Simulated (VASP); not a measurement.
A convergence study with VASP on Mg2Ge (antifluorite): a few settings are varied, all else stays as given below, so the limit is that of these other settings. The cell's lengths are 1 % over those of the tabulated start and one atom is moved, so it is off equilibrium.

```
Mg2Ge
1.0
    0.00000     3.22695     3.22695
    3.22695     0.00000     3.22695
    3.22695     3.22695     0.00000
Mg Ge
2 1
Cartesian
  1.61347   1.61347   1.61347
  4.84042   4.84042   4.84043
  0.06060   0.00000   0.00000
```

Calculation: PBE GGA, VASP's PBE PAW potentials (set 64) (plane waves; VASP). The last row used: LREAL = Auto, 600 eV cut-off, 5×5×5 Γ-centred mesh, Gaussian smearing of 0.050 eV, potentials Mg Ge_d.

| setting | E (eV/atom) | pressure (GPa) | plane waves |
|---|---|---|---|
| ENCUT = 300, LREAL = .FALSE., PREC = Normal | -2.7605 | -1.43 | 821 |
| ENCUT = 400, LREAL = .FALSE., PREC = Normal | -2.7614 | -1.04 | 1243 |
| ENCUT = 500, LREAL = .FALSE., PREC = Normal | -2.7613 | -0.95 | 1716 |
| ENCUT = 600, LREAL = .FALSE., PREC = Normal | -2.7615 | -0.92 | 2253 |
| ENCUT = 500, LREAL = .FALSE., PREC = Accurate | -2.7613 | -0.96 | 1716 |
| ENCUT = 600, LREAL = .FALSE., PREC = Accurate | -2.7615 | -0.93 | 2253 |
| ENCUT = 300, LREAL = Auto, PREC = Normal | -2.7609 | -1.43 | 821 |
| ENCUT = 400, LREAL = Auto, PREC = Normal | -2.7616 | -1.05 | 1243 |
| ENCUT = 500, LREAL = Auto, PREC = Normal | -2.7615 | -0.95 | 1716 |
| ENCUT = 600, LREAL = Auto, PREC = Normal | -2.7615 | -0.92 | 2253 |
| ENCUT = 300, LREAL = Auto, PREC = Accurate | -2.7605 | -1.43 | 821 |
| ENCUT = 400, LREAL = Auto, PREC = Accurate | -2.7616 | -1.03 | 1243 |
| ENCUT = 500, LREAL = Auto, PREC = Accurate | -2.7614 | -0.95 | 1716 |
| ENCUT = 600, LREAL = Auto, PREC = Accurate | -2.7616 | -0.93 | 2253 |

Left out are rungs that failed or repeat a setting and relaxations that didn't move; long series are thinned to 24 rows.

The compound is Mg2Ge in the antifluorite structure. The cell was not relaxed at this level, it is distorted from the ideal structure.
